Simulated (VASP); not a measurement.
VASP runs on AsPt (a trial cell in the rocksalt structure, space group Fm-3m) share one base input (PBE GGA, plane waves, VASP's PBE PAW potentials (set 64)) and change the settings named in each case.

### POSCAR
```
AsPt
1
    0.0000000000     2.7473450000     2.7473450000
    2.7473450000     0.0000000000     2.7473450000
    2.7473450000     2.7473450000     0.0000000000
As Pt
1 1
Direct
  0.0000000000   0.0000000000   0.0000000000
  0.5000000000   0.5000000000   0.5000000000
```

**INCAR**
```
EDIFF=1E-6   ! SCF stop (eV)
PREC=Accurate
LCHARG=.False.
LMAXMIX=6   ! l cut-off of mixed one-centre charges
SYSTEM=AsPt
LASPH=.True.
ENCUT=400
GGA=PE
SIGMA=0.05   ! width (eV)
LWAVE=.False.
ALGO=Normal
NELM=100
LREAL=.False.   ! projection in real space or not
ISIF=2
ISMEAR=0   ! Gaussian
```

**KPOINTS**
```
Automatic
0
G
 8 8 8
```

POTCAR, in this order: As Pt (PBE.64 set). Program: vasp_std.

```json
[
 {"change": "base run", "pressure (GPa)": "-14.29", "electronic steps": "13"},
 {"change": "AMIX = 0.1, BMIX = 0.0001, IMIX = 1", "pressure (GPa)": "-14.24", "electronic steps": "31"},
 {"change": "AMIX = 0.05, BMIX = 0.0001, IMIX = 1", "pressure (GPa)": "-14.25", "electronic steps": "58"},
 {"change": "AMIX = 1.0, BMIX = 0.0001, IMIX = 4", "pressure (GPa)": "-14.30", "electronic steps": "14"},
 {"change": "AMIX = 0.05, BMIX = 1.0, IMIX = 1", "pressure (GPa)": "-14.35", "electronic steps": "72"},
 {"change": "AMIX = 0.2, BMIX = 3.0, IMIX = 1", "pressure (GPa)": "-14.40", "electronic steps": "43"}
]
```

The structure was generated: AsPt was put into the rocksalt type (Fm-3m), which need not be its known phase. The cell was not relaxed at this level. Mixing settings change the path to self-consistency, not the converged pressure: the small spread in pressure is error left where the runs stopped at EDIFF. The electron count is odd and the run is not spin-polarised, which forces a metal.
